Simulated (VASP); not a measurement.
Method: TPSS meta-GGA, VASP's PBE PAW potentials (set 64) (plane waves; VASP).

The input files of a VASP run:

File KPOINTS:
```
kpoints
0
G
  9 9 9
0 0 0
```

POSCAR:
```
Ba
1.0
 -2.5100000000   2.5100000000   2.5100000000
  2.5100000000  -2.5100000000   2.5100000000
  2.5100000000   2.5100000000  -2.5100000000
Ba
1
Cart
  0.0000000000   0.0000000000   0.0000000000
```

**INCAR**
```
LWAVE=.False.
ALGO=Normal   # blocked Davidson
NELM=100
SIGMA=0.1   # width (eV)
EDIFFG=-0.01
EDIFF=1E-6
LREAL=.False.   # projection in real space or not
ENCUT=520   # plane-wave cut-off (eV)
IBRION=2
ISIF=3
ISMEAR=1   # Methfessel-Paxton
LMAXMIX=4
SYSTEM=Ba
PREC=Accurate
NSW=60   # most ionic steps
LASPH=.True.
METAGGA=TPSS
LMIXTAU=.True.
LCHARG=.False.
```

POTCAR, in this order: Ba_sv (PBE.64 set). Program: vasp_std.

The run wrote:

### OSZICAR
```
...
   4 F= -.95551648E+01 E0= -.95545922E+01  d E =-.170231E-02
       N       E                     dE             d eps       ncg     rms          rms(c)
DAV:   1    -0.955690972727E+01   -0.17444E-02   -0.50182E-02   632   0.181E+00    0.180E-01
DAV:   2    -0.955556925493E+01    0.13405E-02   -0.28006E-03   635   0.528E-01    0.823E-02
DAV:   3    -0.955525404891E+01    0.31521E-03   -0.26543E-03   711   0.343E-01    0.368E-02
DAV:   4    -0.955528993437E+01   -0.35885E-04   -0.53427E-05   666   0.766E-02    0.335E-02
DAV:   5    -0.955535045426E+01   -0.60520E-04   -0.18932E-05   811   0.429E-02    0.131E-02
DAV:   6    -0.955537388660E+01   -0.23432E-04   -0.19783E-05   632   0.435E-02    0.489E-03
DAV:   7    -0.955537329704E+01    0.58956E-06   -0.15679E-06   570   0.146E-02
   5 F= -.95553733E+01 E0= -.95547906E+01  d E =-.191080E-02
       N       E                     dE             d eps       ncg     rms          rms(c)
DAV:   1    -0.955582631588E+01   -0.45243E-03   -0.12479E-02   632   0.902E-01    0.904E-02
DAV:   2    -0.955548767236E+01    0.33864E-03   -0.69748E-04   636   0.263E-01    0.412E-02
DAV:   3    -0.955540222717E+01    0.85445E-04   -0.67435E-04   711   0.173E-01    0.185E-02
DAV:   4    -0.955541410674E+01   -0.11880E-04   -0.14048E-05   664   0.395E-02    0.168E-02
DAV:   5    -0.955543422497E+01   -0.20118E-04   -0.50166E-06   807   0.221E-02    0.605E-03
DAV:   6    -0.955544300550E+01   -0.87805E-05   -0.49899E-06   632   0.215E-02    0.232E-03
DAV:   7    -0.955544277345E+01    0.23205E-06   -0.26375E-07   318   0.634E-03
   6 F= -.95554428E+01 E0= -.95548561E+01  d E =-.198027E-02
       N       E                     dE             d eps       ncg     rms          rms(c)
DAV:   1    -0.955556482098E+01   -0.12182E-03   -0.31211E-03   633   0.452E-01    0.451E-02
DAV:   2    -0.955547795255E+01    0.86868E-04   -0.17522E-04   636   0.132E-01    0.206E-02
DAV:   3    -0.955545587920E+01    0.22073E-04   -0.16777E-04   711   0.863E-02    0.922E-03
DAV:   4    -0.955545910500E+01   -0.32258E-05   -0.34784E-06   631   0.196E-02    0.833E-03
DAV:   5    -0.955546602313E+01   -0.69181E-05   -0.12191E-06   413   0.114E-02    0.293E-03
DAV:   6    -0.955546904001E+01   -0.30169E-05   -0.12785E-06   337   0.112E-02    0.117E-03
DAV:   7    -0.955546896111E+01    0.78901E-07   -0.77920E-08   318   0.266E-03
   7 F= -.95554690E+01 E0= -.95548806E+01  d E =-.200646E-02
       N       E                     dE             d eps       ncg     rms          rms(c)
DAV:   1    -0.955550245169E+01   -0.33412E-04   -0.78145E-04   633   0.226E-01    0.221E-02
DAV:   2    -0.955548034857E+01    0.22103E-04   -0.44229E-05   636   0.661E-02    0.101E-02
DAV:   3    -0.955547500001E+01    0.53486E-05   -0.40105E-05   703   0.424E-02    0.459E-03
DAV:   4    -0.955547590258E+01   -0.90257E-06   -0.82377E-07   428   0.983E-03
   8 F= -.95554759E+01 E0= -.95548868E+01  d E =-.201340E-02
       N       E                     dE             d eps       ncg     rms          rms(c)
DAV:   1    -0.955549006749E+01   -0.15067E-04   -0.20443E-04   632   0.117E-01    0.114E-02
DAV:   2    -0.955548367923E+01    0.63883E-05   -0.13907E-05   636   0.370E-02    0.513E-03
DAV:   3    -0.955548240930E+01    0.12699E-05   -0.10204E-05   660   0.225E-02    0.244E-03
DAV:   4    -0.955548276963E+01   -0.36033E-06   -0.24684E-07   318   0.575E-03
   9 F= -.95554828E+01 E0= -.95548933E+01  d E =-.202027E-02
       N       E                     dE             d eps       ncg     rms          rms(c)
DAV:   1    -0.955548784470E+01   -0.54354E-05   -0.50497E-05   634   0.583E-02    0.566E-03
DAV:   2    -0.955548610943E+01    0.17353E-05   -0.38930E-06   632   0.197E-02    0.251E-03
DAV:   3    -0.955548600049E+01    0.10895E-06   -0.25196E-06   601   0.125E-02
  10 F= -.95554860E+01 E0= -.95548963E+01  d E =-.202350E-02
       N       E                     dE             d eps       ncg     rms          rms(c)
DAV:   1    -0.955548745391E+01   -0.13445E-05   -0.11995E-05   632   0.291E-02    0.260E-03
DAV:   2    -0.955548727506E+01    0.17884E-06   -0.10399E-06   318   0.105E-02
  11 F= -.95554873E+01 E0= -.95548975E+01  d E =-.202478E-02
       N       E                     dE             d eps       ncg     rms          rms(c)
DAV:   1    -0.955548814239E+01   -0.68848E-06   -0.17504E-06   318   0.122E-02    0.129E-03
DAV:   2    -0.955548814770E+01   -0.53125E-08   -0.27627E-07   318   0.563E-03
  12 F= -.95554881E+01 E0= -.95548983E+01  d E =-.202565E-02
       N       E                     dE             d eps       ncg     rms          rms(c)
DAV:   1    -0.955548857729E+01   -0.43490E-06   -0.49177E-07   318   0.703E-03    0.621E-04
DAV:   2    -0.955548861835E+01   -0.41068E-07   -0.18122E-07   318   0.487E-03
  13 F= -.95554886E+01 E0= -.95548988E+01  d E =-.202612E-02
       N       E                     dE             d eps       ncg     rms          rms(c)
DAV:   1    -0.955548882013E+01   -0.24285E-06   -0.22409E-07   318   0.504E-03    0.326E-04
DAV:   2    -0.955548886767E+01   -0.47541E-07   -0.13888E-07   318   0.410E-03
  14 F= -.95554889E+01 E0= -.95548990E+01  d E =-.202637E-02
       N       E                     dE             d eps       ncg     rms          rms(c)
DAV:   1    -0.955548896662E+01   -0.14649E-06   -0.11771E-07   318   0.364E-03    0.178E-04
DAV:   2    -0.955548900313E+01   -0.36507E-07   -0.87529E-08   318   0.309E-03
  15 F= -.95554890E+01 E0= -.95548991E+01  d E =-.202650E-02
       N       E                     dE             d eps       ncg     rms          rms(c)
DAV:   1    -0.955548906936E+01   -0.10273E-06   -0.48747E-08   318   0.222E-03    0.102E-04
DAV:   2    -0.955548908280E+01   -0.13448E-07   -0.29607E-08   318   0.169E-03
  16 F= -.95554891E+01 E0= -.95548992E+01  d E =-.202658E-02
       N       E                     dE             d eps       ncg     rms          rms(c)
DAV:   1    -0.955548912157E+01   -0.52215E-07   -0.14255E-08   318   0.117E-03    0.556E-05
DAV:   2    -0.955548912494E+01   -0.33640E-08   -0.80219E-09   318   0.858E-04
  17 F= -.95554891E+01 E0= -.95548993E+01  d E =-.202663E-02
       N       E                     dE             d eps       ncg     rms          rms(c)
DAV:   1    -0.955548914585E+01   -0.24274E-07   -0.37978E-09   318   0.598E-04    0.297E-05
DAV:   2    -0.955548914686E+01   -0.10168E-08   -0.21598E-09   318   0.445E-04
  18 F= -.95554891E+01 E0= -.95548993E+01  d E =-.202665E-02
       N       E                     dE             d eps       ncg     rms          rms(c)
DAV:   1    -0.955548915822E+01   -0.12378E-07   -0.10045E-09   318   0.307E-04    0.158E-05
DAV:   2    -0.955548915830E+01   -0.77080E-10   -0.56150E-10   318   0.230E-04
  19 F= -.95554892E+01 E0= -.95548993E+01  d E =-.202666E-02
       N       E                     dE             d eps       ncg     rms          rms(c)
DAV:   1    -0.955563562723E+01   -0.14647E-03   -0.42687E-03   631   0.528E-01    0.524E-02
DAV:   2    -0.955551884549E+01    0.11678E-03   -0.23989E-04   636   0.155E-01    0.239E-02
DAV:   3    -0.955549111846E+01    0.27727E-04   -0.22364E-04   703   0.996E-02    0.107E-02
DAV:   4    -0.955549446554E+01   -0.33471E-05   -0.45999E-06   635   0.224E-02    0.979E-03
DAV:   5    -0.955550235797E+01   -0.78924E-05   -0.14860E-06   533   0.121E-02    0.405E-03
DAV:   6    -0.955550622675E+01   -0.38688E-05   -0.16973E-06   337   0.132E-02    0.140E-03
DAV:   7    -0.955550611055E+01    0.11619E-06   -0.20761E-07   318   0.501E-03
  20 F= -.95555061E+01 E0= -.95549147E+01  d E =-.169523E-04
```

**OUTCAR**
```
------------------------ aborting loop because EDIFF is reached ----------------------------------------
  FORCE on cell =-STRESS in cart. coord.  units (eV):
  Direction    XX          YY          ZZ          XY          YZ          ZX
  --------------------------------------------------------------------------------------
  Total       -0.0097279     -0.0097279     -0.0097279      0.0000000     -0.0000000      0.0000000
  in kB       -0.2467824     -0.2467824     -0.2467824      0.0000000     -0.0000000      0.0000000
  external PRESSURE =      -0.2467824 kB  Pullay stress =       0.0000000 kB
  volume of cell :       63.16
      direct lattice vectors                 reciprocal lattice vectors
    -2.508719410  2.508719410  2.508719410     0.000000000  0.199304872  0.199304872
     2.508719410 -2.508719410  2.508719410     0.199304872  0.000000000  0.199304872
     2.508719410  2.508719410 -2.508719410     0.199304872  0.199304872  0.000000000
 POSITION                                       TOTAL-FORCE (eV/Angst)
 -----------------------------------------------------------------------------------
     -2.50872      2.50872      2.50872        -0.000000     -0.000000      0.000000
 -----------------------------------------------------------------------------------
    total drift:                               -0.000000     -0.000000      0.000000
  FREE ENERGIE OF THE ION-ELECTRON SYSTEM (eV)
  ---------------------------------------------------
  free  energy   TOTEN  =        -9.5555061106 eV

  energy  without entropy=       -9.5537319148  energy(sigma->0) =       -9.55491471

 reached required accuracy - stopping structural energy minimisation
```
(Selected blocks of OUTCAR.)

CONTCAR:
```
Ba
   1.00000000000000
    -2.5087194097849927    2.5087194097849927    2.5087194097849927
     2.5087194097849927   -2.5087194097849927    2.5087194097849927
     2.5087194097849927    2.5087194097849927   -2.5087194097849927
  Ba
     1
Direct
     1.0000000000000000    0.0000000000000000    0.0000000000000000
```

The compound is Ba in the bcc structure. This run relaxes it. Symmetry was kept, so distortions that lower it aren't found.
